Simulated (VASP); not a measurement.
A VASP calculation is set up with these files.

File KPOINTS:
```
Automatic mesh
0
Gamma
2 2 2
0 0 0
```

### POSCAR
```
Na2S
1
    0.0000000000     3.2700000000     3.2700000000
    3.2700000000     0.0000000000     3.2700000000
    3.2700000000     3.2700000000     0.0000000000
Na S
2 1
Direct
  0.2500000000   0.2500000000   0.2500000000
  0.7500000000   0.7500000000   0.7500000000
  0.0000000000   0.0000000000   0.0000000000
```

INCAR:
```
SYSTEM = Na2S
PREC = Accurate
ENCUT = 400
EDIFF = 1E-6
NELM = 25
ALGO = VeryFast
LREAL = .FALSE.
LASPH = .TRUE.
ISMEAR = 0
SIGMA = 0.05
GGA = PE
LWAVE = .FALSE.
LCHARG = .FALSE.
ISIF = 2
HFSCREEN = 0.2
AEXX = 0.25
LHFCALC = .TRUE.
PRECFOCK = Fast
ISYM = 3
```

POTCAR, in this order: Na_pv S (PBE.64 set). Program: vasp_std.

The resulting files:

standard output:
```
 POSCAR found type information on POSCAR NaS
 POSCAR found :  2 types and       3 ions
 Reading from existing POTCAR
 Reading from existing POTCAR
 LDA part: xc-table for (Slater+PW92), standard interpolation
 POSCAR, INCAR and KPOINTS ok, starting setup
 WAVECAR not read
 entering main loop
       N       E                     dE             d eps       ncg     rms          rms(c)
RMM:   1    -0.155182444242E+03   -0.15518E+03   -0.84809E+03    42   0.118E+03
RMM:   2    -0.274272067933E+03   -0.11909E+03   -0.28063E+03    42   0.367E+02
RMM:   3    -0.231867652233E+03    0.42404E+02   -0.34005E+02    42   0.182E+02
RMM:   4    -0.242731513886E+03   -0.10864E+02   -0.12230E+02    42   0.107E+02
RMM:   5    -0.244186735479E+03   -0.14552E+01   -0.79959E+01    42   0.776E+01
RMM:   6    -0.243633299409E+03    0.55344E+00   -0.45012E+01    42   0.547E+01
RMM:   7    -0.243106038886E+03    0.52726E+00   -0.44358E+01    42   0.514E+01
RMM:   8    -0.243131642312E+03   -0.25603E-01   -0.37906E+01    42   0.461E+01
RMM:   9    -0.240991219735E+03    0.21404E+01   -0.21716E+01   122   0.469E+01
RMM:  10    -0.240947906984E+03    0.43313E-01   -0.23112E+00   119   0.963E+00
RMM:  11    -0.240917946022E+03    0.29961E-01   -0.24032E+00   121   0.836E+00
RMM:  12    -0.240988001479E+03   -0.70055E-01   -0.22642E+00   117   0.829E+00    0.445E+00
RMM:  13     0.937963003279E+02    0.33478E+03   -0.26946E+01   132   0.462E+01    0.820E+00
RMM:  14     0.910702420301E+02   -0.27261E+01   -0.31699E+00   122   0.145E+01    0.313E+00
RMM:  15     0.915382313462E+02    0.46799E+00   -0.27030E+00   117   0.975E+00    0.936E-01
RMM:  16     0.916396374113E+02    0.10141E+00   -0.26307E+00   122   0.997E+00    0.413E-01
RMM:  17     0.916860661553E+02    0.46429E-01   -0.25590E+00   119   0.951E+00    0.449E-01
RMM:  18     0.916881195611E+02    0.20534E-02   -0.26040E+00   122   0.102E+01    0.218E-01
RMM:  19     0.916958966247E+02    0.77771E-02   -0.25619E+00   127   0.987E+00    0.242E-01
RMM:  20     0.916965435557E+02    0.64693E-03   -0.25293E+00   124   0.955E+00    0.207E-01
RMM:  21     0.917053591464E+02    0.88156E-02   -0.24932E+00   128   0.104E+01    0.167E-01
RMM:  22     0.916936643593E+02   -0.11695E-01   -0.24513E+00   125   0.975E+00    0.900E-02
RMM:  23     0.916989209606E+02    0.52566E-02   -0.24398E+00   131   0.992E+00    0.749E-02
RMM:  24     0.917032471803E+02    0.43262E-02   -0.23801E+00   129   0.980E+00    0.428E-02
RMM:  25     0.917018245662E+02   -0.14226E-02   -0.23424E+00   133   0.993E+00

 -----------------------------------------------------------------------------
|                                                                             |
|           W    W    AA    RRRRR   N    N  II  N    N   GGGG   !!!           |
|           W    W   A  A   R    R  NN   N  II  NN   N  G    G  !!!           |
|           W    W  A    A  R    R  N N  N  II  N N  N  G       !!!           |
|           W WW W  AAAAAA  RRRRR   N  N N  II  N  N N  G  GGG   !            |
|           WW  WW  A    A  R   R   N   NN  II  N   NN  G    G                |
|           W    W  A    A  R    R  N    N  II  N    N   GGGG   !!!           |
|                                                                             |
|     The electronic self-consistency was not achieved in the given           |
|     number of steps (NELM). The forces and other quantities evaluated       |
|     might not be reliable so examine the results carefully. If you find     |
|     spurious results, we suggest increasing NELM, if you were close to      |
|     convergence or switching to a different ALGO or adjusting the           |
|     density mixing parameters otherwise.                                    |
|                                                                             |
 -----------------------------------------------------------------------------

   1 F= 0.91701825E+02 E0= 0.91701825E+02  d E =-.921583E-18
```

### OUTCAR
```
------------------------ aborting loop EDIFF was not reached (unconverged)  ----------------------------
  FORCE on cell =-STRESS in cart. coord.  units (eV):
  Direction    XX          YY          ZZ          XY          YZ          ZX
  --------------------------------------------------------------------------------------
  Total     -126.6824913   -126.6824913   -126.6824913      0.0000000      0.0000000     -0.0000000
  in kB    -2902.3776705  -2902.3776705  -2902.3776705      0.0000000      0.0000000     -0.0000000
  external PRESSURE =   -2902.3776705 kB  Pullay stress =       0.0000000 kB
  volume of cell :       69.93
      direct lattice vectors                 reciprocal lattice vectors
     0.000000000  3.270000000  3.270000000    -0.152905199  0.152905199  0.152905199
     3.270000000  0.000000000  3.270000000     0.152905199 -0.152905199  0.152905199
     3.270000000  3.270000000  0.000000000     0.152905199  0.152905199 -0.152905199
 POSITION                                       TOTAL-FORCE (eV/Angst)
 -----------------------------------------------------------------------------------
      1.63500      1.63500      1.63500         0.000000      0.000000      0.000000
      4.90500      4.90500      4.90500        -0.000000     -0.000000     -0.000000
      0.00000      0.00000      0.00000         0.000000     -0.000000      0.000000
 -----------------------------------------------------------------------------------
    total drift:                               -0.036167     -0.032877     -0.033018
  FREE ENERGIE OF THE ION-ELECTRON SYSTEM (eV)
  ---------------------------------------------------
  free  energy   TOTEN  =        91.7018245662 eV

  energy  without entropy=       91.7018245662  energy(sigma->0) =       91.70182457

  exchange ACFDT corr.  =        -0.00000000  see jH, gK, PRB 81, 115126
```
(Selected blocks of OUTCAR.)

Task: From input and log, find the fault in this run and mend it.

Result: The cause: a hybrid functional was run with ALGO = VeryFast. Convergence was not reached. Against the sound run, the energy per atom (σ→0) rises by 34.336 eV/atom; the pressure drops by 290.37 GPa; the band gap falls by 1.92 eV. To mend it, set ALGO = Normal.

The mended run (HSE06 screened hybrid, plane waves, VASP's PBE PAW potentials (set 64)) converges, and its OSZICAR ends with
```
   1 F= -.11304754E+02 E0= -.11304754E+02  d E =-.183537E-13
```

The compound is Na2S in the antifluorite structure. The cell was not relaxed at this level.
